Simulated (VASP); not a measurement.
Output of a VASP run:

OSZICAR:
```
       N       E                     dE             d eps       ncg     rms          rms(c)
DAV:   1     0.136599799650E+03    0.13660E+03   -0.95802E+03  1728   0.141E+03
DAV:   2    -0.133457009450E+02   -0.14995E+03   -0.14192E+03  2068   0.373E+02
DAV:   3    -0.200439809772E+02   -0.66983E+01   -0.65467E+01  2372   0.768E+01
DAV:   4    -0.203350410654E+02   -0.29106E+00   -0.28908E+00  2356   0.143E+01
DAV:   5    -0.203399654486E+02   -0.49244E-02   -0.49237E-02  2348   0.177E+00    0.224E+01
DAV:   6    -0.169529087198E+02    0.33871E+01   -0.17813E+01  2096   0.337E+01    0.942E+00
DAV:   7    -0.168787465385E+02    0.74162E-01   -0.11634E+00  2228   0.876E+00    0.648E+00
DAV:   8    -0.168647675593E+02    0.13979E-01   -0.22577E-01  2024   0.428E+00    0.107E+00
DAV:   9    -0.168569928486E+02    0.77747E-02   -0.64484E-02  2224   0.163E+00    0.428E-01
DAV:  10    -0.168566984148E+02    0.29443E-03   -0.43167E-03  2000   0.749E-01    0.224E-01
DAV:  11    -0.168566798931E+02    0.18522E-04   -0.35269E-04  2004   0.211E-01    0.389E-02
DAV:  12    -0.168566770921E+02    0.28009E-05   -0.71530E-06  2352   0.277E-02    0.372E-03
DAV:  13    -0.168566771664E+02   -0.74328E-07   -0.26673E-07  1152   0.564E-03
   1 F= -.16856677E+02 E0= -.16856929E+02  d E =-.168567E+02
       N       E                     dE             d eps       ncg     rms          rms(c)
DAV:   1    -0.168576942194E+02   -0.10171E-02   -0.37565E-02  1748   0.230E+00    0.431E-01
DAV:   2    -0.168567621495E+02    0.93207E-03   -0.22108E-03  1808   0.575E-01    0.131E-01
DAV:   3    -0.168565804786E+02    0.18167E-03   -0.12245E-03  2520   0.321E-01    0.617E-02
DAV:   4    -0.168565988690E+02   -0.18390E-04   -0.19878E-05  2112   0.550E-02    0.344E-02
DAV:   5    -0.168566173878E+02   -0.18519E-04   -0.13239E-05  2608   0.213E-02    0.141E-02
DAV:   6    -0.168566239984E+02   -0.66105E-05   -0.75890E-06  2540   0.182E-02    0.227E-03
DAV:   7    -0.168566240395E+02   -0.41108E-07   -0.12314E-07   928   0.372E-03
   2 F= -.16856624E+02 E0= -.16856875E+02  d E =0.531270E-04
       N       E                     dE             d eps       ncg     rms          rms(c)
DAV:   1    -0.168571422241E+02   -0.51823E-03   -0.15367E-02  1744   0.147E+00    0.275E-01
DAV:   2    -0.168567667845E+02    0.37544E-03   -0.91425E-04  1772   0.369E-01    0.837E-02
DAV:   3    -0.168566926878E+02    0.74097E-04   -0.49869E-04  2484   0.205E-01    0.393E-02
DAV:   4    -0.168566983937E+02   -0.57060E-05   -0.80228E-06  2064   0.351E-02    0.218E-02
DAV:   5    -0.168567036656E+02   -0.52719E-05   -0.53436E-06  2420   0.136E-02    0.907E-03
DAV:   6    -0.168567045955E+02   -0.92983E-06   -0.30092E-06  1884   0.117E-02
   3 F= -.16856705E+02 E0= -.16856956E+02  d E =-.274290E-04
```

### OUTCAR
```
------------------------ aborting loop because EDIFF is reached ----------------------------------------
  FORCE on cell =-STRESS in cart. coord.  units (eV):
  Direction    XX          YY          ZZ          XY          YZ          ZX
  --------------------------------------------------------------------------------------
  Total       -0.0002781     -0.0002781     -0.0002781      0.0000000     -0.0000000      0.0000000
  in kB       -0.0185738     -0.0185738     -0.0185738      0.0000000     -0.0000000      0.0000000
  external PRESSURE =      -0.0185738 kB  Pullay stress =       0.0000000 kB
  volume of cell :       23.99
      direct lattice vectors                 reciprocal lattice vectors
     0.000000000  2.289115742  2.289115742    -0.218424954  0.218424954  0.218424954
     2.289115742 -0.000000000  2.289115742     0.218424954 -0.218424954  0.218424954
     2.289115742  2.289115742 -0.000000000     0.218424954  0.218424954 -0.218424954
  FREE ENERGIE OF THE ION-ELECTRON SYSTEM (eV)
  ---------------------------------------------------
  free  energy   TOTEN  =       -16.8567045955 eV

  energy  without entropy=      -16.8574594838  energy(sigma->0) =      -16.85695622

 reached required accuracy - stopping structural energy minimisation
```
(Selected blocks of OUTCAR.)

**POSCAR**
```
ZrN
1
    0.0000000000     2.2900000000     2.2900000000
    2.2900000000     0.0000000000     2.2900000000
    2.2900000000     2.2900000000     0.0000000000
Zr N
1 1
Direct
  0.0000000000   0.0000000000   0.0000000000
  0.5000000000   0.5000000000   0.5000000000
```

Reconstruct the remaining input files.

One answer among several that fit: the input of the run itself, optB86b-vdW, plane waves, VASP's PBE PAW potentials (set 64).

**KPOINTS**
```
Automatic mesh
0
Gamma
12 12 12
0 0 0
```

INCAR:
```
SYSTEM = ZrN
PREC = Accurate; ENCUT = 520; LREAL = .FALSE.
LASPH = .TRUE.
EDIFF = 1E-6; NELM = 100; ALGO = Normal
LMAXMIX = 4
ISMEAR = 1; SIGMA = 0.1
GGA = MK; LUSE_VDW = .TRUE.; AGGAC = 0.0
PARAM1 = 0.1234; PARAM2 = 1.0
IBRION = 2; NSW = 60; ISIF = 3
EDIFFG = -0.01
LWAVE = .FALSE.; LCHARG = .FALSE.
```

POTCAR, in this order: Zr_sv N (PBE.64 set). Program: vasp_std.

The compound is ZrN in the rock salt structure. This run relaxes it. Symmetry was kept, so distortions that lower it aren't found. The electron count is odd and the run is not spin-polarised, which forces a metal.
